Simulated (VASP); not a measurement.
# Mg2CuO2F (R-3m) in VASP: further runs, part 2 of 2

VASP 6.6.1. Earlier steps stand in the parts before.

## (3) Single point, PBEsol

This run uses another cell than the first one, of 11.68 Å³/atom.

Contents of INCAR:

```
PREC     = Accurate       # precision mode
ENCUT    = 520            # plane-wave cutoff, eV
EDIFF    = 1E-6           # SCF threshold, eV
ISMEAR   = 0              # smearing method
SIGMA    = 0.02           # smearing width, eV
LREAL    = False          # projectors in reciprocal space
LASPH    = True           # aspherical terms in the spheres
NELM     = 100            # most SCF steps
ALGO     = Normal         # electronic algorithm
ISIF     = 2              # what is computed and relaxed
LWAVE    = False          # write WAVECAR
LCHARG   = False          # write CHGCAR
GGA      = PS             # functional
NBANDS   = 26             # bands
```

Contents of KPOINTS:

```
regular mesh
0
Gamma
  9 9 9
```

Contents of POSCAR:

```
Mg2CuO2F
1.0
    1.5956666644      0.9212585782      7.9442894354
   -1.5956666644      0.9212585782      7.9442894354
    0.0000000000     -1.8425171565      7.9442894354
Mg Cu F O
2 1 1 2
Direct
    0.2689020258      0.2689020258      0.2689020258
    0.7310979742      0.7310979742      0.7310979742
    0.5000000000      0.5000000000      0.5000000000
    0.0000000000      0.0000000000      0.0000000000
    0.4232170508      0.4232170508      0.4232170508
    0.5767829492      0.5767829492      0.5767829492
```

Potentials or basis: VASP PAW PBE potentials, release 64 (Mg, Cu, F, O).

On the command line:

```console
$ cat potpaw_PBE.64/Mg/POTCAR potpaw_PBE.64/Cu/POTCAR potpaw_PBE.64/F/POTCAR potpaw_PBE.64/O/POTCAR > POTCAR
$ mpirun -np 1 vasp_std > vasp.out
```

OUTCAR:

```text
PREC = Accurate
   ENCUT = 520
   EDIFF = 1E-6
   ISMEAR = 0
   LREAL = False
   LASPH = True
   NELM = 100
   ISIF = 2
   GGA = PS

 ion  position               nearest neighbor table
   1  0.269  0.269  0.269-   6 1.94   6 1.94   6 1.94   4 2.40   4 2.40   4 2.40   3 3.05   3 3.05
                             3 3.05   2 3.58   2 3.58   2 3.58
   2  0.731  0.731  0.731-   5 1.94   5 1.94   5 1.94   4 2.40   4 2.40   4 2.40   3 3.05   3 3.05
                             3 3.05   1 3.58   1 3.58   1 3.58
   3  0.500  0.500  0.500-   5 1.83   6 1.83   1 3.05   1 3.05   2 3.05   2 3.05   1 3.05   2 3.05

   4  0.000  0.000  0.000-   2 2.40   2 2.40   1 2.40   1 2.40   2 2.40   1 2.40
   5  0.423  0.423  0.423-   3 1.83   2 1.94   2 1.94   2 1.94
   6  0.577  0.577  0.577-   3 1.83   1 1.94   1 1.94   1 1.94

  LATTYP: Found a trigonal (rhomboedric) cell.
 ALAT       =     8.1551581288
 COS(alpha) =     0.9234316009

  Lattice vectors:

 A1 = (   1.5956666644,   0.9212585782,   7.9442894354)
 A2 = (  -1.5956666644,   0.9212585782,   7.9442894354)
 A3 = (   0.0000000000,  -1.8425171565,   7.9442894354)

Analysis of symmetry for initial positions (statically):
=====================================================================
 Subroutine PRICEL returns:
 Original cell was already a primitive cell.

 Routine SETGRP: Setting up the symmetry group for a
 trigonal (rhombohedral) supercell.

 Subroutine GETGRP returns: Found 12 space group operations
 (whereof 12 operations were pure point group operations)
 out of a pool of 12 trial point group operations.

The static configuration has the point symmetry D_3d.

Analysis of symmetry for dynamics (positions and initial velocities):
=====================================================================
 Subroutine PRICEL returns:
 Original cell was already a primitive cell.

 Routine SETGRP: Setting up the symmetry group for a
 trigonal (rhombohedral) supercell.

 Subroutine GETGRP returns: Found 12 space group operations
 (whereof 12 operations were pure point group operations)
 out of a pool of 12 trial point group operations.

The dynamic configuration has the point symmetry D_3d.

 Subroutine INISYM returns: Found 12 space group operations
 (whereof 12 operations are pure point group operations),
 and found     1 'primitive' translations

----------------------------------------------------------------------------------------

                                     Primitive cell

  volume of cell :      70.0697

  direct lattice vectors                    reciprocal lattice vectors
     1.595666664  0.921258578  7.944289435     0.313348653  0.180911929  0.041958861
    -1.595666664  0.921258578  7.944289435    -0.313348653  0.180911929  0.041958861
     0.000000000 -1.842517157  7.944289435     0.000000000 -0.361823858  0.041958861

  length of vectors
     8.155158129  8.155158129  8.155158129     0.364248611  0.364248611  0.364248611

  position of ions in fractional coordinates (direct lattice)
     0.268902026  0.268902026  0.268902026
     0.731097974  0.731097974  0.731097974
     0.500000000  0.500000000  0.500000000
     0.000000000  0.000000000  0.000000000
     0.423217051  0.423217051  0.423217051
     0.576782949  0.576782949  0.576782949

  ion indices of the primitive-cell ions
   primitive index   ion index
                 1           1
                 2           2
                 3           3
[... 27 lines left out ...]

 Found     85 irreducible k-points:

 Following reciprocal coordinates:
            Coordinates               Weight
  0.000000  0.000000  0.000000      1.000000
  0.111111  0.000000  0.000000      6.000000
  0.222222  0.000000  0.000000      6.000000
  0.333333  0.000000  0.000000      6.000000
  0.444444  0.000000  0.000000      6.000000
  0.111111  0.111111  0.000000      6.000000
[... 16 lines left out ...]
 -0.333333  0.333333  0.000000      6.000000
  0.444444  0.444444  0.000000      6.000000
 [... further k-points ...]
   k-points           NKPTS =     85   k-points in BZ     NKDIM =     85   number of bands    NBANDS=     26
   number of dos      NEDOS =    301   number of ions     NIONS =      6
   total plane-waves  NPLWV = 262144
   dimension x,y,z NGX =    64 NGY =   64 NGZ =   64
   dimension x,y,z NGXF=   128 NGYF=  128 NGZF=  128
   ions per type =               2   1   1   2
   NGX,Y,Z   is equivalent  to a cutoff of  13.05, 13.05, 13.05 a.u.
   NGXF,Y,Z  is equivalent  to a cutoff of  26.09, 26.09, 26.09 a.u.
 SYSTEM =  unknown system
   PREC   = accura    normal or accurate (medium, high low for compatibility)
   ISTART =      0    job   : 0-new  1-cont  2-samecut
   ICHARG =      2    charge: 1-file 2-atom 10-const
   ISPIN  =      1    spin polarized calculation?
   LNONCOLLINEAR =      F non collinear calculations
   LSORBIT =      F    spin-orbit coupling
   LASPH  =      T    aspherical Exc in radial PAW
   ENCUT  =  520.0 eV  38.22 Ry    6.18 a.u.  15.16 15.16 15.16*2*pi/ulx,y,z
   NELM   =    100;   NELMIN=  2; NELMDL= -5     # of ELM steps
   EDIFF  = 0.1E-05   stopping-criterion for ELM
   LREAL  =      F    real-space projection
[... 7 lines left out ...]
   TEBEG  =    0.0;   TEEND  =   0.0 temperature during run
   PSTRESS=    0.0 pullay stress
   NELECT =      34.0000    total number of electrons
   NUPDOWN=      -1.0000    fix difference up-down
   EMIN   =  10.00;   EMAX   =-10.00  energy-range for DOS
   EFERMI =   0.00;   METHOD = LEGACY
   ISMEAR =     0;   SIGMA  =   0.02  broadening in eV -4-tet -1-fermi 0-gaus
   EFERMI_NEDOS =   21; number of points for ismear=-14 and -15
   IALGO  =     38    algorithm
   IMIX   =      4    mixing-type and parameters
     AMIX     =   0.40;   BMIX     =  1.00
     AMIX_MAG =   1.60;   BMIX_MAG =  1.00
  volume/ion in A,a.u.               =      11.68        78.81
  Fermi-wavevector in a.u.,A,eV,Ry     =   1.286445  2.431028 22.516826  1.654940
  Thomas-Fermi vector in A             =   2.418519
   LORBIT       =      0    0 simple, 1 ext, 2 COOP (PROOUT), +10 PAW based schemes
   GGA     = PS    functional components
   LHFCALC =     F    Hartree Fock is set to
   AEXX    =    0.0000 exact exchange contribution
   IVDW    =     0    specifies the selected vdW correction
   LEPSILON=     F    determine dielectric tensor
   LRPA    =     F    only Hartree local field effects (RPA)
 non-spin polarized calculation
 Gauss-broadening in eV      SIGMA  =   0.02
  energy-cutoff  :      520.00
  volume of cell :       70.07
 maximum number of plane-waves:      1903
 NGX is ok and might be reduce to    64
   NGX = 31   NGY = 31   NGZ = 31

 number of electron      34.0000007 magnetization

 Free energy of the ion-electron system (eV)
  ---------------------------------------------------
  ext. energy  EPLUGINS =         0.00000000
  ---------------------------------------------------
  free energy    TOTEN  =       -33.62576765 eV

  energy without entropy =      -33.62576765  energy(sigma->0) =      -33.62576765

 E-fermi :   3.5798     XC(G=0): -10.4464

 val. band max:        3.4402500606   @ k =  -0.2222   0.4444   0.1111
 cond. band min:       4.7688942719   @ k =   0.0000   0.0000   0.0000
 fundamental gap:      1.3286442113
 Fermi energy:         3.5797612098

 k-point     1 :       0.0000    0.0000    0.0000
  band No.  band energies     occupation
      1     -20.8170      2.00000
      2     -14.8442      2.00000
      3     -14.6928      2.00000
      4      -3.1850      2.00000
      5      -2.3286      2.00000
      6      -1.8848      2.00000
[... 685 lines left out ...]
     25      14.2876      0.00000
     26      14.7327      0.00000

 [... further k-points ...]

------------------------ aborting loop because EDIFF is reached ----------------------------------------

  FORCE on cell =-STRESS in cart. coord.  units (eV):
  Direction    XX          YY          ZZ          XY          YZ          ZX
  --------------------------------------------------------------------------------------
  -------------------------------------------------------------------------------------
  Total       -0.1422725     -0.1422725      0.1924468      0.0000000     -0.0000000      0.0000000
  in kB       -3.2531313     -3.2531313      4.4003909      0.0000000     -0.0000000      0.0000000
  external PRESSURE =      -0.7019573 kB  Pullay stress =       0.0000000 kB

 VOLUME and BASIS-vectors are now :
 -----------------------------------------------------------------------------
  energy-cutoff  :      520.00
  volume of cell :       70.07
      direct lattice vectors                 reciprocal lattice vectors
     1.595666664  0.921258578  7.944289435     0.313348653  0.180911929  0.041958861
    -1.595666664  0.921258578  7.944289435    -0.313348653  0.180911929  0.041958861
     0.000000000 -1.842517157  7.944289435     0.000000000 -0.361823858  0.041958861

 POSITION                                       TOTAL-FORCE (eV/Angst)
 -----------------------------------------------------------------------------------
      0.00000     -0.00000      6.40871         0.000000      0.000000     -0.016750
      0.00000     -0.00000     17.42416         0.000000     -0.000000      0.016750
      0.00000     -0.00000     11.91643        -0.000000      0.000000      0.000000
      0.00000      0.00000      0.00000         0.000000      0.000000      0.000000
      0.00000     -0.00000     10.08648         0.000000      0.000000     -0.111424
      0.00000     -0.00000     13.74639         0.000000     -0.000000      0.111424
 -----------------------------------------------------------------------------------
    total drift:                                0.000000      0.000000     -0.000000

  FREE ENERGIE OF THE ION-ELECTRON SYSTEM (eV)
  ---------------------------------------------------
  free  energy   TOTEN  =       -33.6257676521 eV

  energy  without entropy=      -33.6257676521  energy(sigma->0) =      -33.62576765
```

It took 10 min on 1 thread of AMD EPYC 9R45 (Zen 5), shared host; peak memory 0.64 GiB.

What came out:

```yaml
Free_energy: -33.6258 eV
Pressure: -0.1 GPa
Largest_force: 0.111 eV/Å
Band_gap_on_the_k_mesh: 1.33 eV (least direct gap 1.80 eV)
```

Forces in eV/Å, atoms in the order of the input:
```
Mg   0.000  0.000 -0.017
Mg   0.000  0.000  0.017
Cu   0.000  0.000  0.000
F    0.000  0.000  0.000
O    0.000  0.000 -0.111
O    0.000  0.000  0.111
```

Stress tensor (GPa, compression positive):
```
-0.33  0.00  0.00
 0.00 -0.33  0.00
 0.00  0.00  0.44
```

Caveat: the PAW data sets were made with another functional, which shifts forces and pressure a little.

## (4) Relaxation of cell and atoms, PBEsol

This run uses another cell than the first one, of 11.67 Å³/atom.

Contents of INCAR:

```
PREC = Accurate
ENCUT = 600
EDIFF = 1E-6
ISMEAR = 0
SIGMA = 0.02
LREAL = False
LASPH = True
NELM = 80
ALGO = Normal
ISIF = 3
LWAVE = False
LCHARG = False
GGA = PS
IBRION = 2
NSW = 100
EDIFFG = -0.005
```

Contents of KPOINTS:

```
Automatic mesh
0
Gamma
  9 9 9
```

Contents of POSCAR:

```
Mg2CuO2F
1.0
    1.5953876480      0.9210974880      7.9429615962
   -1.5953876480      0.9210974880      7.9429615962
    0.0000000000     -1.8421949761      7.9429615962
Mg Cu F O
2 1 1 2
Direct
    0.2688886883      0.2688886883      0.2688886883
    0.7311113117      0.7311113117      0.7311113117
    0.5000000000      0.5000000000      0.5000000000
    0.0000000000      0.0000000000      0.0000000000
    0.4232536301      0.4232536301      0.4232536301
    0.5767463699      0.5767463699      0.5767463699
```

On the command line:

```console
$ cat potpaw_PBE.64/Mg/POTCAR potpaw_PBE.64/Cu/POTCAR potpaw_PBE.64/F/POTCAR potpaw_PBE.64/O/POTCAR > POTCAR
$ mpirun -np 1 vasp_std > vasp.out
```

Wall time 41 min (1 thread of AMD EPYC 9R45 (Zen 5), shared host); peak memory 0.89 GiB.

Results (log left out):

| Property | Result |
| --- | --- |
| Free energy | -33.6341 eV |
| Relaxed volume | 11.64 Å³/atom |
| Relaxed cell | a = 8.155 Å, b = 8.155 Å, c = 8.155 Å, α = 22.53°, β = 22.53°, γ = 22.53° |
| Space group after relaxing (to 0.1 Å) | R-3m (No. 166) |
| Energy gained by relaxing | 0.2 meV/atom |
| Ionic steps | 7 |
| Pressure after relaxing | 0.0 GPa |
| Band gap on the k mesh | 1.34 eV (least direct gap 1.82 eV) |

Forces in eV/Å, atoms in the order of the input:
```
Mg   0.000  0.000 -0.003
Mg   0.000  0.000  0.003
Cu   0.000  0.000  0.000
F    0.000  0.000  0.000
O    0.000  0.000  0.001
O    0.000  0.000 -0.001
```

Stress tensor (GPa, compression positive):
```
 0.03  0.00  0.00
 0.00  0.03  0.00
 0.00  0.00 -0.06
```

The path:
```
step  energy change (eV)  largest force (eV/Å)  pressure (GPa)  volume (Å³)
   1              0.0000                0.1292           -0.15        70.03
   2             -0.0004                0.0770           -0.01        69.92
   3             -0.0008                0.0297           -0.06        69.96
   4             -0.0008                0.0196           -0.03        69.92
   5             -0.0009                0.0121            0.05        69.83
   6             -0.0009                0.0036           -0.02        69.86
   7             -0.0009                0.0025            0.00        69.86
```

Final structure:
```
CELL_PARAMETERS angstrom
1.59315 0.91980 7.94527
-1.59315 0.91980 7.94527
0.00000 -1.83961 7.94527
ATOMIC_POSITIONS crystal
Mg 0.26905 0.26905 0.26905
Mg 0.73095 0.73095 0.73095
Cu 0.50000 0.50000 0.50000
F 0.00000 0.00000 0.00000
O 0.42301 0.42301 0.42301
O 0.57699 0.57699 0.57699
```

Levels at points of the mesh, in eV from the valence-band top:
| k point | band 15 | band 16 | band 17 | band 18 | band 19 | band 20 |
| --- | --- | --- | --- | --- | --- | --- |
| (0.00, 0.00, 0.00) | -1.35 | -0.48 | -0.48 | 1.34 | 4.65 | 4.79 |

Caveat: the PAW data sets were made with another functional, which shifts forces and pressure a little. A k mesh can miss the band edges.

## (5) The runs side by side

```tsv
task	cell	k mesh	cutoff (eV)	smearing	gap on the mesh (eV)	pressure (GPa)	largest force (eV/Å)
single point	a = 7.512 Å, angles 25.0°, 6 atoms, atomic positions A	6 × 6 × 6	520	gaussian 0.1 eV	1.43	63.8	27.65
single point	a = 8.155 Å, angles 22.6°, 6 atoms, atomic positions B	9 × 9 × 9	520	gaussian 0.02 eV	1.33	-0.1	0.11
relaxation of cell and atoms	relaxed from a = 8.154 Å, angles 22.6°, 6 atoms, atomic positions C	9 × 9 × 9	600	gaussian 0.02 eV	1.34	0.0	-
```

Alike in all rows: level PBEsol; potentials or basis VASP PAW PBE potentials, release 64 (Mg, Cu, F, O); no spin polarisation.

Caveats: the PAW data sets were made with another functional, which shifts forces and pressure a little; atoms lie so close that the PAW spheres overlap strongly, which falsifies energies and pressures (at least some runs); the stress differs along the axes, from 2 to 187 GPa (at least some runs).

Absolute energies hang on the potentials; compare differences alone.
